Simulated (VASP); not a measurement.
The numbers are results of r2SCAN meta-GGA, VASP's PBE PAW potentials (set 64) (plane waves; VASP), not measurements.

VASP ran on this input.

### KPOINTS
```
Automatic mesh
0
gamma
 9 9 9
0 0 0
```

POSCAR:
```
MgSe
1
    0.0000000000     2.9692351274     2.9692351274
    2.9692351274     0.0000000000     2.9692351274
    2.9692351274     2.9692351274     0.0000000000
Mg Se
1 1
Direct
  0.0000000000   0.0000000000   0.0000000000
  0.2500000000   0.2500000000   0.2500000000
```

INCAR:
```
SYSTEM  =  MgSe
PREC  =  Accurate; ENCUT  =  400; LREAL  =  .FALSE.
LASPH  =  .TRUE.
EDIFF  =  1E-7; NELM  =  100; ALGO  =  Normal
LMAXMIX  =  4; LMIXTAU  =  .TRUE.
ISMEAR  =  -5
METAGGA  =  R2SCAN
ISIF  =  2
LWAVE  =  .FALSE.; LCHARG  =  .FALSE.; LORBIT  =  11
NEDOS  =  601
```

**KPOINTS_OPT**
```
k-points along high-symmetry lines
10
Line-mode
Reciprocal
  0.000000   0.000000   0.000000 ! GAMMA
 -0.500000  -0.500000   0.000000 ! X

 -0.500000  -0.500000   0.000000 ! X
 -0.375000  -0.375000   0.250000 ! U

 -0.375000   0.000000   0.375000 ! K
  0.000000   0.000000   0.000000 ! GAMMA

  0.000000   0.000000   0.000000 ! GAMMA
 -0.000000  -0.000000   0.500000 ! L

 -0.000000  -0.000000   0.500000 ! L
 -0.500000  -0.250000   0.250000 ! W

 -0.500000  -0.250000   0.250000 ! W
 -0.500000  -0.500000   0.000000 ! X
```

POTCAR, in this order: Mg Se (PBE.64 set). Program: vasp_std.

The resulting files:

OSZICAR:
```
       N       E                     dE             d eps       ncg     rms          rms(c)
DAV:   1     0.867357446089E+01    0.86736E+01   -0.30723E+03   568   0.642E+02
DAV:   2    -0.217206595402E+02   -0.30394E+02   -0.29866E+02   760   0.968E+01
DAV:   3    -0.228674490643E+02   -0.11468E+01   -0.11468E+01   664   0.262E+01
DAV:   4    -0.228721487943E+02   -0.46997E-02   -0.46997E-02   896   0.198E+00
DAV:   5    -0.228721546166E+02   -0.58223E-05   -0.58223E-05   680   0.523E-02    0.336E+00
DAV:   6    -0.213978425216E+02    0.14743E+01   -0.12378E+00   568   0.683E+00    0.243E+00
DAV:   7    -0.213334202665E+02    0.64422E-01   -0.35507E-01   648   0.372E+00    0.913E-01
DAV:   8    -0.215007144608E+02   -0.16729E+00   -0.18293E-01   560   0.455E+00    0.539E-01
DAV:   9    -0.213743783684E+02    0.12634E+00   -0.25959E-02   560   0.210E+00    0.159E-01
DAV:  10    -0.213904518665E+02   -0.16073E-01   -0.33123E-03   624   0.591E-01    0.144E-01
DAV:  11    -0.213922383148E+02   -0.17864E-02   -0.77818E-05   808   0.902E-02    0.137E-01
DAV:  12    -0.213943664825E+02   -0.21282E-02   -0.51081E-03   576   0.815E-01    0.697E-02
DAV:  13    -0.213966435190E+02   -0.22770E-02   -0.12612E-03   576   0.447E-01    0.428E-02
DAV:  14    -0.213966398577E+02    0.36613E-05   -0.89497E-06   816   0.364E-02    0.389E-02
DAV:  15    -0.213968237867E+02   -0.18393E-03   -0.13549E-04   576   0.139E-01    0.136E-02
DAV:  16    -0.213967921114E+02    0.31675E-04   -0.13875E-04   576   0.153E-01    0.485E-03
DAV:  17    -0.213968040100E+02   -0.11899E-04   -0.61938E-06   832   0.281E-02    0.570E-03
DAV:  18    -0.213968244183E+02   -0.20408E-04   -0.96345E-06   576   0.364E-02    0.331E-03
DAV:  19    -0.213968602353E+02   -0.35817E-04   -0.64118E-06   576   0.331E-02    0.222E-03
DAV:  20    -0.213968489382E+02    0.11297E-04   -0.10223E-06   616   0.139E-02    0.127E-03
DAV:  21    -0.213968564173E+02   -0.74791E-05   -0.41093E-07   576   0.835E-03    0.472E-04
DAV:  22    -0.213968539069E+02    0.25104E-05   -0.32045E-08   432   0.196E-03    0.229E-04
DAV:  23    -0.213968552848E+02   -0.13779E-05   -0.91601E-09   320   0.110E-03    0.809E-05
DAV:  24    -0.213968541668E+02    0.11180E-05   -0.34278E-09   304   0.741E-04    0.668E-05
DAV:  25    -0.213968543937E+02   -0.22689E-06   -0.43011E-10   304   0.227E-04    0.239E-05
DAV:  26    -0.213968543213E+02    0.72427E-07   -0.60516E-11   304   0.872E-05
   1 F= -.21396854E+02 E0= -.21396854E+02  d E =0.000000E+00
       N       E                     dE             ncg
       N       E                     dE             ncg
```

File OUTCAR:
```
------------------------ aborting loop because EDIFF is reached ----------------------------------------
  FORCE on cell =-STRESS in cart. coord.  units (eV):
  Direction    XX          YY          ZZ          XY          YZ          ZX
  --------------------------------------------------------------------------------------
  Total       -0.0032259     -0.0032259     -0.0032259      0.0000000      0.0000000      0.0000000
  in kB       -0.0987185     -0.0987185     -0.0987185      0.0000000      0.0000000      0.0000000
  external PRESSURE =      -0.0987185 kB  Pullay stress =       0.0000000 kB
  volume of cell :       52.36
      direct lattice vectors                 reciprocal lattice vectors
     0.000000000  2.969235127  2.969235127    -0.168393535  0.168393535  0.168393535
     2.969235127  0.000000000  2.969235127     0.168393535 -0.168393535  0.168393535
     2.969235127  2.969235127  0.000000000     0.168393535  0.168393535 -0.168393535
 POSITION                                       TOTAL-FORCE (eV/Angst)
 -----------------------------------------------------------------------------------
      0.00000      0.00000      0.00000        -0.000000     -0.000000     -0.000000
      1.48462      1.48462      1.48462         0.000000      0.000000      0.000000
 -----------------------------------------------------------------------------------
    total drift:                                0.000009      0.000009      0.000009
  FREE ENERGIE OF THE ION-ELECTRON SYSTEM (eV)
  ---------------------------------------------------
  free  energy   TOTEN  =       -21.3968543213 eV

  energy  without entropy=      -21.3968543213  energy(sigma->0) =      -21.39685432

 total charge

# of ion       s       p       d       tot
------------------------------------------
    1        0.155   0.134   0.031   0.319
    2        1.421   2.568   0.008   3.997
--------------------------------------------------
tot          1.576   2.702   0.039   4.317
```
(Selected blocks of OUTCAR.)

The structure was generated: MgSe was put into the zinc blende type (F-43m), which need not be its known phase. It was relaxed first.
